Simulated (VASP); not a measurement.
Method: PBEsol GGA, VASP's PBE PAW potentials (set 64) (plane waves; VASP).

A VASP calculation is set up with these files.

INCAR:
```
! general
SYSTEM =GdS
PREC   =Accurate
ENCUT  =480   ! plane-wave cut-off (eV)
LREAL  =.FALSE.
LASPH  =.TRUE.   ! aspherical one-centre terms

! electronic loop
EDIFF  =1E-7   ! SCF stop (eV)
NELM   =100
ALGO   =Normal
LMAXMIX=6   ! l cut-off of mixed one-centre charges

! smearing
ISMEAR =1   ! Methfessel-Paxton
SIGMA  =0.1   ! width (eV)

! functional
GGA    =PS   ! PBEsol

! ions
ISIF   =2

! output
LWAVE  =.FALSE.
LCHARG =.FALSE.
```

POSCAR:
```
GdS
1
    0.0000000000     2.7544932184     2.7544932184
    2.7544932184     0.0000000000     2.7544932184
    2.7544932184     2.7544932184     0.0000000000
Gd S
1 1
Direct
 -0.0363043188   0.0363043188  -0.0363043188
  0.5000000000   0.5000000000   0.5000000000
```

KPOINTS:
```
Automatic mesh
0
Gamma
10 10 10
0 0 0
```

POTCAR, in this order: Gd_3 S (PBE.64 set). Program: vasp_std.

What VASP printed:

File OSZICAR:
```
       N       E                     dE             d eps       ncg     rms          rms(c)
DAV:   1     0.463503281632E+02    0.46350E+02   -0.64153E+03  2244   0.110E+03
DAV:   2    -0.111395759121E+02   -0.57490E+02   -0.54661E+02  2948   0.220E+02
DAV:   3    -0.136370682446E+02   -0.24975E+01   -0.24433E+01  3013   0.368E+01
DAV:   4    -0.136789480735E+02   -0.41880E-01   -0.41574E-01  3019   0.452E+00
DAV:   5    -0.136799298920E+02   -0.98182E-03   -0.98016E-03  3101   0.574E-01    0.253E+01
DAV:   6    -0.135279679412E+02    0.15196E+00   -0.45220E-01  2679   0.407E+00    0.161E+01
DAV:   7    -0.135344370852E+02   -0.64691E-02   -0.14874E-01  3032   0.273E+00    0.139E+00
DAV:   8    -0.135282308750E+02    0.62062E-02   -0.36125E-02  2610   0.127E+00    0.276E-01
DAV:   9    -0.135282755844E+02   -0.44709E-04   -0.14581E-03  2833   0.339E-01    0.192E-01
DAV:  10    -0.135282810326E+02   -0.54482E-05   -0.84815E-05  2763   0.675E-02    0.703E-02
DAV:  11    -0.135282798066E+02    0.12260E-05   -0.26335E-05  2865   0.330E-02    0.555E-02
DAV:  12    -0.135282789624E+02    0.84416E-06   -0.26147E-06  2753   0.128E-02    0.200E-02
DAV:  13    -0.135282788418E+02    0.12060E-06   -0.33581E-07  2748   0.454E-03    0.597E-03
DAV:  14    -0.135282788243E+02    0.17527E-07   -0.26330E-08  1656   0.146E-03
   1 F= -.13528279E+02 E0= -.13528465E+02  d E =0.557341E-03
```

### OUTCAR
```
------------------------ aborting loop because EDIFF is reached ----------------------------------------
  FORCE on cell =-STRESS in cart. coord.  units (eV):
  Direction    XX          YY          ZZ          XY          YZ          ZX
  --------------------------------------------------------------------------------------
  Total       -0.0887703      1.6393467     -0.0887703      0.0000000      0.0000000      0.0000000
  in kB       -3.4026978     62.8385659     -3.4026978      0.0000000      0.0000000      0.0000000
  external PRESSURE =      18.6777234 kB  Pullay stress =       0.0000000 kB
  volume of cell :       41.80
      direct lattice vectors                 reciprocal lattice vectors
     0.000000000  2.754493218  2.754493218    -0.181521594  0.181521594  0.181521594
     2.754493218  0.000000000  2.754493218     0.181521594 -0.181521594  0.181521594
     2.754493218  2.754493218  0.000000000     0.181521594  0.181521594 -0.181521594
 POSITION                                       TOTAL-FORCE (eV/Angst)
 -----------------------------------------------------------------------------------
      2.75449      5.30899      2.75449         0.000000      1.687761      0.000000
      2.75449      2.75449      2.75449         0.000000     -1.687761      0.000000
 -----------------------------------------------------------------------------------
    total drift:                               -0.000000     -0.000136     -0.000000
  FREE ENERGIE OF THE ION-ELECTRON SYSTEM (eV)
  ---------------------------------------------------
  free  energy   TOTEN  =       -13.5282788243 eV

  energy  without entropy=      -13.5288361648  energy(sigma->0) =      -13.52846460
```
(Selected blocks of OUTCAR.)

OUTCAR:
```
 val. band max:        6.6196689405   @ k =   0.3000   0.0000  -0.4000

 cond. band min:       6.6552769545   @ k =   0.0000   0.0000   0.0000


 Fermi energy:         6.6450294987

 k-point     1 :       0.0000    0.0000    0.0000
  band No.  band energies     occupation
      1     -15.7515      2.00000
      2     -15.6924      2.00000
      3     -15.6924      2.00000
      4      -8.3727      2.00000
      5       3.1588      2.00000
      6       3.1635      2.00000
      7       3.1635      2.00000
      8       6.4653      2.02907
      9       6.6553      0.82756
     10       6.6553      0.82756
     11       7.4002     -0.00000

 k-point     2 :       0.1000    0.0000    0.0000
  band No.  band energies     occupation
      1     -15.7938      2.00000
      2     -15.7190      2.00000
      3     -15.6968      2.00000
      4      -8.2365      2.00000
      5       2.5387      2.00000
      6       2.8974      2.00000
      7       3.0261      2.00000
      8       6.5024      2.06154
      9       6.7194      0.05165
     10       6.7442     -0.04843
     11       8.0141     -0.00000

 k-point     3 :       0.2000    0.0000    0.0000
  band No.  band energies     occupation
      1     -15.9462      2.00000
      2     -15.7394      2.00000
      3     -15.7084      2.00000
      4      -7.8764      2.00000
      5       1.5340      2.00000
      6       2.3429      2.00000
      7       2.4424      2.00000
      8       6.6992      0.21532
      9       7.1705     -0.00000
     10       7.2117     -0.00000
     11       9.3233      0.00000

 k-point     4 :       0.3000    0.0000    0.0000
  band No.  band energies     occupation
      1     -16.1310      2.00000
      2     -15.7547      2.00000
      3     -15.7225      2.00000
      4      -7.4165      2.00000
      5       0.5468      2.00000
      6       1.8167      2.00000
      7       1.8777      2.00000
      8       7.1619     -0.00000
      9       8.0004     -0.00000
...
```

The 4f electrons are frozen in the core of the lanthanide potential, so 4f levels, which can set the real gap, and their magnetism are missing.

The structure comes from a computed database's GdS entry (Fm-3m); how it stands against other phases isn't given here. This cell was strained or had an atom moved on purpose. The electron count is odd and the run is not spin-polarised, which forces a metal.
